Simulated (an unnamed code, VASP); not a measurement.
**One calculation of TlGa, two programs**

INCAR

```
SYSTEM = TlGa
PREC     = Accurate       ! precision mode
ENCUT    = 600            ! plane-wave cutoff, eV
EDIFF    = 1E-6           ! SCF threshold, eV
ISMEAR   = -1             ! smearing method
SIGMA    = 0.05           ! smearing width, eV
LREAL    = .FALSE.        ! projectors in reciprocal space
LASPH    = .TRUE.         ! aspherical terms in the spheres
NELM     = 100            ! most SCF steps
ALGO     = Fast           ! electronic algorithm
ISIF     = 3              ! what is computed and relaxed
LWAVE    = .FALSE.        ! write WAVECAR
LCHARG   = .FALSE.        ! write CHGCAR
GGA      = PE             ! functional
IBRION   = 2              ! ionic algorithm
NSW      = 60             ! ionic steps
EDIFFG   = -0.01          ! ionic threshold
```

File KPOINTS:

```
regular mesh
0
G
  7 7 4
  0 0 0
```

File POSCAR:

```
TlGa
1.0
    3.6521389600      0.0000000000      0.0000000000
   -1.8260694800      3.1628451200      0.0000000000
    0.0000000000      0.0000000000      5.8682937400
Tl Ga
1 1
Direct
    0.3333333300      0.6666666700      0.5000000000
    0.0000000000      0.0000000000      0.0000000000
```

Contents of input.yaml:

```yaml
crystal:
  lattice:
    - [3.65213896, 0.0, 0.0]
    - [-1.82606948, 3.16284512, 0.0]
    - [0.0, 0.0, 5.86829374]
  atoms:
    - { symbol: Tl, position: [0.33333333, 0.66666667, 0.5] }
    - { symbol: Ga, position: [0.0, 0.0, 0.0] }
hamiltonian:
  xc: pbe
  pseudopotentials: { kind: paw }
kpoints:
  mp_grid: { grid: [7, 7, 4] }
scf:
  occupations: { method: fermi_dirac, width: 0.05 }
output:
  forces: true
  stress: true
relax:
  f_tol: 0.01
  max_steps: 40
  cell: { stress_tol: 0.05 }
```

Change from the starting cell: as made, not relaxed: species swapped into the YEr type (P-6m2, No. 187).

Alike in both runs: task relaxation of cell and atoms; functional PBE; k mesh 7 × 7 × 4; occupations fermi-dirac, width 0.05 eV; no spin polarisation.

|  | VASP | unnamed code |
| --- | --- | --- |
| version | VASP 6.6.1 | unnamed code |
| potentials or method | VASP PAW PBE potentials, release 64 (Tl_d, Ga_d) | unnamed-code PAW |
| plane-wave cutoff (eV) | 600 | 420 |
| valence electrons in the cell | 26 | 26 |

|  | VASP | unnamed code | unnamed code less VASP |
| --- | --- | --- | --- |
| relaxed volume (Å³/atom) | 25.75 | 25.74 | -0.002 |
| relaxed cell length with the largest relative difference (Å) | 5.409 | 5.408 | -0.0016 |
| energy change over the relaxation (meV/atom) | -148 | -148 | -0.4 |

Caveats: the volume moved by over 15 %; the plane-wave basis is chosen anew once the cell has moved, so the energies of steps on either side of that aren't comparable (unnamed code). The runs have no spin-orbit coupling, so splittings on Tl are missing.

How long it took:

- unnamed code: 29 s of wall time on 1 thread of an Arm Neoverse N1, started by `dft run input.yaml --threads 1 --pin off --max-ram 2560MiB --backend cpu --events-out ev --progress --plain --runs-dir out`.

Each run was timed once on a shared host, so it is rough. The unnamed code's time covers its whole relaxation, of 8 steps. The unnamed code was a development build.
